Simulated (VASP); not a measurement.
# ZrZnSeSBr2 in VASP: further runs

Runs on ZrZnSeSBr2. Level: PBE+D3(BJ). Tasks: single point.

Everything below comes from runs of VASP 6.6.1. Logs are shortened: lines on timing, memory, paths and dates and some standing lists are left out, and cuts for length are marked.

## (1) The cell of the first run

The cell holds a slab with vacuum, 6 atoms: a = 3.716 Å, b = 3.716 Å, c = 49.579 Å, α = 90.00°, β = 90.00°, γ = 120.00°.

## (2) Single point, PBE+D3(BJ)

Input file INCAR:

```
ALGO = Normal ; DIPOL = 0.5 0.5 0.498
EDIFF = 1E-6 ; ENCUT = 520
GGA = PE ; IDIPOL = 3
ISIF = 2 ; ISMEAR = -1
IVDW = 12 ; LASPH = T
LCHARG = F ; LDIPOL = T
LREAL = F ; LWAVE = F
NBANDS = 34 ; NELM = 80
PREC = Accurate ; SIGMA = 0.05
```

Input file KPOINTS:

```
k-points
0
Gamma
  12 12 1
```

Input file POSCAR:

```
ZrZnSeSBr2
1.0
    3.7161100574      0.0000000000      0.0000000000
   -1.8580550287      3.2182457130      0.0000000000
    0.0000000000      0.0000000000     49.5788905499
Br Zn Se Zr S
2 1 1 1 1
Direct
    0.6666666667      0.3333333333      0.4049434238
    0.3333333333      0.6666666667      0.4654407896
    0.0000000000      0.0000000000      0.4352514488
    0.6666666667      0.3333333333      0.5294264448
    0.3333333333      0.6666666667      0.5624706666
    0.0000000000      0.0000000000      0.5905693063
```

Potentials or basis: VASP PAW PBE potentials, release 64 (Br, Zn, Se, Zr_sv, S).

Launch:

```console
$ cat potpaw_PBE.64/Br/POTCAR potpaw_PBE.64/Zn/POTCAR potpaw_PBE.64/Se/POTCAR potpaw_PBE.64/Zr_sv/POTCAR potpaw_PBE.64/S/POTCAR > POTCAR
$ mpirun -np 1 vasp_std > vasp.out
```

OUTCAR:

```text
EDIFF = 1E-6
   ENCUT = 520
   GGA = PE
   ISIF = 2
   ISMEAR = -1
   IVDW = 12
   LASPH = T
   LREAL = F
   NELM = 80
   PREC = Accurate
 IVDW          = 12

 ion  position               nearest neighbor table
   1  0.667  0.333  0.405-   3 2.62   3 2.62   3 2.62
   2  0.333  0.667  0.465-   3 2.62   3 2.62   3 2.62
   3  0.000  0.000  0.435-   2 2.62   2 2.62   2 2.62   1 2.62   1 2.62   1 2.62
   4  0.667  0.333  0.529-   5 2.70   5 2.70   5 2.70
   5  0.333  0.667  0.562-   6 2.56   6 2.56   6 2.56   4 2.70   4 2.70   4 2.70
   6  0.000  0.000  0.591-   5 2.56   5 2.56   5 2.56

  LATTYP: Found a hexagonal cell.
 ALAT       =     3.7161100574
 C/A-ratio  =    13.3416098512

  Lattice vectors:

 A1 = (   3.7161100574,   0.0000000000,   0.0000000000)
 A2 = (  -1.8580550287,   3.2182457130,   0.0000000000)
 A3 = (   0.0000000000,   0.0000000000,  49.5788905499)

Analysis of symmetry for initial positions (statically):
=====================================================================
 Subroutine PRICEL returns:
 Original cell was already a primitive cell.

 Routine SETGRP: Setting up the symmetry group for a
 hexagonal supercell.

 Subroutine GETGRP returns: Found  6 space group operations
 (whereof  6 operations were pure point group operations)
 out of a pool of 24 trial point group operations.

The static configuration has the point symmetry C_3v.

Analysis of symmetry for dynamics (positions and initial velocities):
=====================================================================
 Subroutine PRICEL returns:
 Original cell was already a primitive cell.

 Routine SETGRP: Setting up the symmetry group for a
 hexagonal supercell.

 Subroutine GETGRP returns: Found  6 space group operations
 (whereof  6 operations were pure point group operations)
 out of a pool of 24 trial point group operations.

The dynamic configuration has the point symmetry C_3v.

 Subroutine INISYM returns: Found  6 space group operations
 (whereof  6 operations are pure point group operations),
 and found     1 'primitive' translations

----------------------------------------------------------------------------------------

                                     Primitive cell

  volume of cell :     592.9316

  direct lattice vectors                    reciprocal lattice vectors
     3.716110057  0.000000000  0.000000000     0.269098596  0.155364147  0.000000000
    -1.858055029  3.218245713  0.000000000     0.000000000  0.310728294  0.000000000
     0.000000000  0.000000000 49.578890550     0.000000000  0.000000000  0.020169874

  length of vectors
     3.716110057  3.716110057 49.578890550     0.310728294  0.310728294  0.020169874

  position of ions in fractional coordinates (direct lattice)
     0.666666667  0.333333333  0.404943424
     0.333333333  0.666666667  0.465440790
     0.000000000  0.000000000  0.435251449
     0.666666667  0.333333333  0.529426445
     0.333333333  0.666666667  0.562470667
     0.000000000  0.000000000  0.590569306

  ion indices of the primitive-cell ions
   primitive index   ion index
                 1           1
                 2           2
                 3           3
                 4           4
                 5           5
                 6           6

----------------------------------------------------------------------------------------

 KPOINTS: k-points

Automatic generation of k-mesh.
 Grid dimensions read from file:
 generate k-points for:   12   12    1

 Generating k-lattice:

  Cartesian coordinates                     Fractional coordinates (reciprocal lattice)
     0.022424883  0.012947012  0.000000000     0.083333333  0.000000000  0.000000000
     0.000000000  0.025894024  0.000000000     0.000000000  0.083333333  0.000000000
     0.000000000  0.000000000  0.020169874     0.000000000  0.000000000  1.000000000

  Length of vectors
     0.025894024  0.025894024  0.020169874

  Shift w.r.t. Gamma in fractional coordinates (k-lattice)
     0.000000000  0.000000000  0.000000000

 Subroutine IBZKPT returns following result:
 ===========================================

 Found     19 irreducible k-points:

 Following reciprocal coordinates:
            Coordinates               Weight
  0.000000  0.000000  0.000000      1.000000
  0.083333  0.000000  0.000000      6.000000
  0.166667  0.000000  0.000000      6.000000
  0.250000  0.000000  0.000000      6.000000
  0.333333  0.000000  0.000000      6.000000
  0.416667  0.000000  0.000000      6.000000
[... 11 lines left out ...]
  0.333333  0.250000  0.000000     12.000000
  0.333333  0.333333  0.000000      2.000000
   k-points           NKPTS =     19   k-points in BZ     NKDIM =     19   number of bands    NBANDS=     34
   number of dos      NEDOS =    301   number of ions     NIONS =      6
   total plane-waves  NPLWV = 296352
   dimension x,y,z NGX =    28 NGY =   28 NGZ =  378
   dimension x,y,z NGXF=    56 NGYF=   56 NGZF=  756
   ions per type =               2   1   1   1   1
   NGX,Y,Z   is equivalent  to a cutoff of  12.53, 12.53, 12.67 a.u.
   NGXF,Y,Z  is equivalent  to a cutoff of  25.05, 25.05, 25.35 a.u.
 SYSTEM =  unknown system
   PREC   = accura    normal or accurate (medium, high low for compatibility)
   ISTART =      0    job   : 0-new  1-cont  2-samecut
   ICHARG =      2    charge: 1-file 2-atom 10-const
   ISPIN  =      1    spin polarized calculation?
   LNONCOLLINEAR =      F non collinear calculations
   LSORBIT =      F    spin-orbit coupling
   LASPH  =      T    aspherical Exc in radial PAW
   ENCUT  =  520.0 eV  38.22 Ry    6.18 a.u.   6.91  6.91 92.18*2*pi/ulx,y,z
   NELM   =     80;   NELMIN=  2; NELMDL= -5     # of ELM steps
   EDIFF  = 0.1E-05   stopping-criterion for ELM
   LREAL  =      F    real-space projection
[... 7 lines left out ...]
   TEBEG  =    0.0;   TEEND  =   0.0 temperature during run
   PSTRESS=    0.0 pullay stress
   NELECT =      50.0000    total number of electrons
   NUPDOWN=      -1.0000    fix difference up-down
   EMIN   =  10.00;   EMAX   =-10.00  energy-range for DOS
   EFERMI =   0.00;   METHOD = LEGACY
   ISMEAR =    -1;   SIGMA  =   0.05  broadening in eV -4-tet -1-fermi 0-gaus
   EFERMI_NEDOS =   21; number of points for ismear=-14 and -15
   IALGO  =     38    algorithm
   IMIX   =      4    mixing-type and parameters
     AMIX     =   0.40;   BMIX     =  1.00
     AMIX_MAG =   1.60;   BMIX_MAG =  1.00
  volume/ion in A,a.u.               =      98.82       666.88
  Fermi-wavevector in a.u.,A,eV,Ry     =   0.717899  1.356632  7.012155  0.515379
  Thomas-Fermi vector in A             =   1.806698
   LORBIT       =      0    0 simple, 1 ext, 2 COOP (PROOUT), +10 PAW based schemes
   GGA     = PE    functional components
   LHFCALC =     F    Hartree Fock is set to
   AEXX    =    0.0000 exact exchange contribution
   IVDW    =    12    specifies the selected vdW correction
   LEPSILON=     F    determine dielectric tensor
   LRPA    =     F    only Hartree local field effects (RPA)
 non-spin polarized calculation
  energy-cutoff  :      520.00
  volume of cell :      592.93
 maximum number of plane-waves:     16015
 NGX is ok and might be reduce to    28
   NGX = 13   NGY = 13   NGZ =185

 dipolmoment           0.000000      0.000000     -0.007274 electrons x Angstroem

 number of electron      49.9999993 magnetization

 dipolmoment           0.000000      0.000000      0.000693 electrons x Angstroem

 Free energy of the ion-electron system (eV)
  ---------------------------------------------------
  ext. energy  EPLUGINS =         0.00000000
  ---------------------------------------------------
  free energy    TOTEN  =       -27.29633925 eV

  energy without entropy =      -27.29629842  energy(sigma->0) =      -27.29631883

 E-fermi :  -3.3015     XC(G=0):  -2.5130

 val. band max:       -3.6189635969   @ k =   0.0000   0.0000   0.0000
 cond. band min:      -2.9349125133   @ k =   0.5000   0.0000   0.0000
 fundamental gap:      0.6840510836
 Fermi energy:        -3.3014946463

 k-point     1 :       0.0000    0.0000    0.0000
  band No.  band energies     occupation
      1     -52.8854      2.00000
      2     -30.9398      2.00000
      3     -30.8096      2.00000
      4     -30.8096      2.00000
      5     -19.0510      2.00000
      6     -18.4052      2.00000
[... 26 lines left out ...]
     33       1.5103      0.00000
     34       1.9109      0.00000

 k-point     2 :       0.0833    0.0000    0.0000
  band No.  band energies     occupation
      1     -52.8843      2.00000
      2     -30.9364      2.00000
      3     -30.8252      2.00000
      4     -30.8130      2.00000
      5     -19.0089      2.00000
      6     -18.3838      2.00000
[... 26 lines left out ...]
     33       1.7234      0.00000
     34       1.9602      0.00000

 k-point     3 :       0.1667    0.0000    0.0000
  band No.  band energies     occupation
      1     -52.8814      2.00000
      2     -30.9271      2.00000
      3     -30.8673      2.00000
      4     -30.8221      2.00000
      5     -18.8893      2.00000
      6     -18.3255      2.00000
[... 26 lines left out ...]
     33       2.1560      0.00000
     34       2.2166      0.00000

 k-point     4 :       0.2500    0.0000    0.0000
  band No.  band energies     occupation
      1     -52.8774      2.00000
      2     -30.9270      2.00000
      3     -30.9115      2.00000
      4     -30.8345      2.00000
      5     -18.7130      2.00000
      6     -18.2475      2.00000
[... 26 lines left out ...]
     33       2.6413      0.00000
     34       2.7184      0.00000

 k-point     5 :       0.3333    0.0000    0.0000
  band No.  band energies     occupation
      1     -52.8735      2.00000
      2     -30.9814      2.00000
      3     -30.9003      2.00000
      4     -30.8468      2.00000
      5     -18.5147      2.00000
      6     -18.1763      2.00000
[... 436 lines left out ...]
 k-point    17 :       0.2500    0.2500    0.0000
  band No.  band energies     occupation
      1     -52.8695      2.00000
      2     -30.9928      2.00000
      3     -30.9053      2.00000
      4     -30.8866      2.00000
      5     -18.2972      2.00000
      6     -18.1105      2.00000
[... 26 lines left out ...]
     33       2.9301      0.00000
     34       3.7667      0.00000

 k-point    18 :       0.3333    0.2500    0.0000
  band No.  band energies     occupation
      1     -52.8680      2.00000
      2     -30.9944      2.00000
      3     -30.9275      2.00000
      4     -30.8831      2.00000
      5     -18.1957      2.00000
      6     -18.1034      2.00000
[... 26 lines left out ...]
     33       2.9207      0.00000
     34       4.0636      0.00000

 k-point    19 :       0.3333    0.3333    0.0000
  band No.  band energies     occupation
      1     -52.8675      2.00000
      2     -30.9704      2.00000
      3     -30.9607      2.00000
      4     -30.8815      2.00000
      5     -18.1550      2.00000
      6     -18.1043      2.00000
[... 26 lines left out ...]
     33       2.9258      0.00000
     34       4.4530      0.00000

------------------------ aborting loop because EDIFF is reached ----------------------------------------

 vacuum level on the upper side and lower side of the slab       (xc-potential included)        -0.085        -0.064

 Edisp (eV)   -1.64715

 E8    (eV) :    -0.7222

  FORCE on cell =-STRESS in cart. coord.  units (eV):
  Direction    XX          YY          ZZ          XY          YZ          ZX
  --------------------------------------------------------------------------------------
  -------------------------------------------------------------------------------------
  Total       0.05864     0.05864     0.07785     0.00000     0.00000     0.00000
  in kB       0.15846     0.15846     0.21035     0.00000     0.00000     0.00000
  external pressure =        0.18 kB  Pullay stress =        0.00 kB

 VOLUME and BASIS-vectors are now :
 -----------------------------------------------------------------------------
  energy-cutoff  :      520.00
  volume of cell :      592.93
      direct lattice vectors                 reciprocal lattice vectors
     3.716110057  0.000000000  0.000000000     0.269098596  0.155364147  0.000000000
    -1.858055029  3.218245713  0.000000000     0.000000000  0.310728294  0.000000000
     0.000000000  0.000000000 49.578890550     0.000000000  0.000000000  0.020169874

 POSITION                                       TOTAL-FORCE (eV/Angst)
 -----------------------------------------------------------------------------------
      1.85806      1.07275     20.07665         0.000000     -0.000000     -0.014059
     -0.00000      2.14550     23.07604         0.000000      0.000000      0.012372
      0.00000      0.00000     21.57928        -0.000000      0.000000     -0.001297
      1.85806      1.07275     26.24838        -0.000000      0.000000     -0.015907
     -0.00000      2.14550     27.88667        -0.000000     -0.000000      0.008698
      0.00000      0.00000     29.27977        -0.000000      0.000000      0.010193
 -----------------------------------------------------------------------------------
    total drift:                                0.000000     -0.000001     -0.000252

  FREE ENERGIE OF THE ION-ELECTRON SYSTEM (eV)
  ---------------------------------------------------
  free  energy   TOTEN  =       -28.9434871082 eV

  energy  without entropy=      -28.9434462812  energy(sigma->0) =      -28.94346669

 vacuum level on the upper side and lower side of the slab         2.115         2.126
```

It took 9.1 min on 1 thread of Intel Xeon 6975P-C (Granite Rapids), shared host; peak memory 0.98 GiB.

Results:

```
Free energy                : -28.9435 eV
Largest force              : 0.016 eV/Å
Band gap on the k mesh     : 0.68 eV (least direct gap 1.27 eV)
Dispersion energy per atom : -0.275 eV
```

Forces in eV/Å, atoms in the order of the input:
```
Br   0.000  0.000 -0.014
Br   0.000  0.000  0.012
Zn   0.000  0.000 -0.001
Se   0.000  0.000 -0.016
Zr   0.000  0.000  0.009
S    0.000  0.000  0.010
```

Levels at points of the mesh, in eV from the valence-band top:
| k point | band 22 | band 23 | band 24 | band 25 | band 26 | band 27 | band 28 | band 29 |
| --- | --- | --- | --- | --- | --- | --- | --- | --- |
| (0.00, 0.00, 0.00) | -1.15 | -0.94 | 0.00 | 0.00 | 1.27 | 1.27 | 2.03 | 2.68 |
| (0.50, 0.00, 0.00) | -1.67 | -1.48 | -1.39 | -1.01 | 0.68 | 2.36 | 2.89 | 3.20 |

Caveat: semilocal functionals underestimate gaps, and a narrow one can read as zero.

## (3) Single point, PBE+D3(BJ)

This run uses another cell than the first one.

Input file INCAR:

```
PREC = Accurate
ENCUT = 520
EDIFF = 1E-6
ISMEAR = -1
SIGMA = 0.02585
LREAL = False
LASPH = True
NELM = 80
ALGO = Normal
ISIF = 2
LWAVE = False
LCHARG = True
LDIPOL = True
IDIPOL = 3
DIPOL = 0.5 0.5 0.500
GGA = PE
IVDW = 12
LELF = True
LVHAR = True
LVACPOTAV = True
EFIELD = -0.1
NBANDS = 34
```

Input file KPOINTS:

```
regular mesh
0
Gamma
  18 18 1
```

Input file POSCAR:

```
ZrZnSeSBr2
1.0
    3.7161100574      0.0000000000      0.0000000000
   -1.8580550287      3.2182457130      0.0000000000
    0.0000000000      0.0000000000     27.2031253143
Br Zn Se Zr S
2 1 1 1 1
Direct
    0.6666666667      0.3333333333      0.3308443385
    0.3333333333      0.6666666667      0.4411034445
    0.0000000000      0.0000000000      0.3860820452
    0.6666666667      0.3333333333      0.5577201112
    0.3333333333      0.6666666667      0.6179446566
    0.0000000000      0.0000000000      0.6691556615
```

Potentials or basis: VASP PAW PBE potentials, release 64 (Br, Zn, Se, Zr_sv, S).

Launch:

```console
$ cat potpaw_PBE.64/Br/POTCAR potpaw_PBE.64/Zn/POTCAR potpaw_PBE.64/Se/POTCAR potpaw_PBE.64/Zr_sv/POTCAR potpaw_PBE.64/S/POTCAR > POTCAR
$ mpirun -np 1 vasp_std > vasp.out
```

Wall time 7.4 min (1 thread of Intel Xeon 6975P-C (Granite Rapids), shared host); peak memory 0.76 GiB.

Results (log left out):

* Free energy: -28.9484 eV
* Largest force: 0.043 eV/Å
* Band gap on the k mesh: 0.69 eV (least direct gap 1.27 eV)
* Dispersion energy per atom: -0.275 eV

Forces in eV/Å, atoms in the order of the input:
```
Br   0.000  0.000 -0.035
Br   0.000  0.000 -0.008
Zn   0.000  0.000  0.040
Se   0.000  0.000 -0.030
Zr   0.000  0.000  0.043
S    0.000  0.000 -0.010
```

Levels at points of the mesh, in eV from the valence-band top:
```
           k point  band 23  band 24  band 25  band 26  band 27  band 28
(0.00, 0.00, 0.00)    -0.96     0.00     0.00     1.27     1.27     2.02
(0.50, 0.00, 0.00)    -1.52    -1.49    -1.01     0.69     2.23     2.89
```

Caveat: semilocal functionals underestimate gaps, and a narrow one can read as zero.
